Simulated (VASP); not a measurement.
Computed with PBE GGA, VASP's PBE PAW potentials (set 64) (plane waves; VASP).

VASP ran on this input.

POSCAR:
```
P
1
    1.6623170000    -5.1282310000     0.0000000000
    1.6623170000     5.1282310000     0.0000000000
    0.0000000000     0.0000000000     4.4100630000
P
4
Direct
  0.1017000000   0.8983000000   0.9194000000
  0.3983000000   0.6017000000   0.4194000000
  0.6017000000   0.3983000000   0.5806000000
  0.9054840000   0.1088840000   0.0806000000
```

KPOINTS:
```
K-points
0
G
 6 6 5
0 0 0
```

INCAR:
```
# general
SYSTEM = P
PREC   = Accurate
ENCUT  = 400
LREAL  = .FALSE.   # projection in real space or not
LASPH  = .TRUE.

# electronic loop
EDIFF  = 1E-6
NELM   = 100   # most electronic steps
ALGO   = Normal

# smearing
ISMEAR = 0
SIGMA  = 0.05   # width (eV)

# functional
GGA    = PE   # PBE

# ions
ISIF   = 2   # forces and stress, cell fixed

# output
LWAVE  = .FALSE.
LCHARG = .FALSE.
```

POTCAR, in this order: P (PBE.64 set). Program: vasp_std.

The run wrote:

**OSZICAR**
```
       N       E                     dE             d eps       ncg     rms          rms(c)
DAV:   1     0.559225358649E+02    0.55923E+02   -0.73301E+03  2576   0.987E+02
DAV:   2    -0.179903637993E+02   -0.73913E+02   -0.71620E+02  3376   0.163E+02
DAV:   3    -0.215293356117E+02   -0.35390E+01   -0.34870E+01  3484   0.390E+01
DAV:   4    -0.215765434687E+02   -0.47208E-01   -0.47156E-01  3258   0.524E+00
DAV:   5    -0.215776549836E+02   -0.11115E-02   -0.11110E-02  3550   0.702E-01    0.104E+01
DAV:   6    -0.214662993726E+02    0.11136E+00   -0.68311E-02  3050   0.160E+00    0.618E+00
DAV:   7    -0.214193630436E+02    0.46936E-01   -0.11801E-01  3356   0.217E+00    0.279E-01
DAV:   8    -0.214193359244E+02    0.27119E-04   -0.10102E-02  3062   0.700E-01    0.134E-01
DAV:   9    -0.214194008990E+02   -0.64975E-04   -0.45042E-04  3526   0.155E-01    0.670E-02
DAV:  10    -0.214194156741E+02   -0.14775E-04   -0.62071E-05  3050   0.506E-02    0.253E-02
DAV:  11    -0.214194235546E+02   -0.78806E-05   -0.11776E-05  3290   0.289E-02    0.734E-03
DAV:  12    -0.214194239742E+02   -0.41953E-06   -0.55491E-07  1978   0.568E-03
   1 F= -.21419424E+02 E0= -.21419183E+02  d E =-.482592E-03
```

OUTCAR:
```
------------------------ aborting loop because EDIFF is reached ----------------------------------------
  FORCE on cell =-STRESS in cart. coord.  units (eV):
  Direction    XX          YY          ZZ          XY          YZ          ZX
  --------------------------------------------------------------------------------------
  Total        0.4918126      2.8765250      0.4104213     -0.0847209     -0.0008661      0.2741132
  in kB       10.4798247     61.2946439      8.7454915     -1.8052818     -0.0184549      5.8409602
  external PRESSURE =      26.8399867 kB  Pullay stress =       0.0000000 kB
  volume of cell :       75.19
      direct lattice vectors                 reciprocal lattice vectors
     1.662317000 -5.128231000  0.000000000     0.300784989 -0.097499508  0.000000000
     1.662317000  5.128231000  0.000000000     0.300784989  0.097499508  0.000000000
     0.000000000  0.000000000  4.410063000     0.000000000  0.000000000  0.226754130
 POSITION                                       TOTAL-FORCE (eV/Angst)
 -----------------------------------------------------------------------------------
      1.66232      4.08515      4.05461         0.024271     -0.385309     -0.167655
      1.66232      1.04308      1.84958         0.211213      0.385371     -0.159984
      1.66232     -1.04308      2.56048         0.018123     -0.385718      0.168140
      1.68620     -4.08515      0.35545        -0.253606      0.385656      0.159499
 -----------------------------------------------------------------------------------
    total drift:                                0.000001      0.000002     -0.000016
  FREE ENERGIE OF THE ION-ELECTRON SYSTEM (eV)
  ---------------------------------------------------
  free  energy   TOTEN  =       -21.4194239742 eV

  energy  without entropy=      -21.4189413824  energy(sigma->0) =      -21.41918268
```
(Selected blocks of OUTCAR.)

The compound is P in the black structure. The cell was not relaxed at this level, atoms are displaced from their ideal sites. The k-mesh is coarse (spacing up to 0.33 per Å, 2π included), so the numbers may not be converged in it.
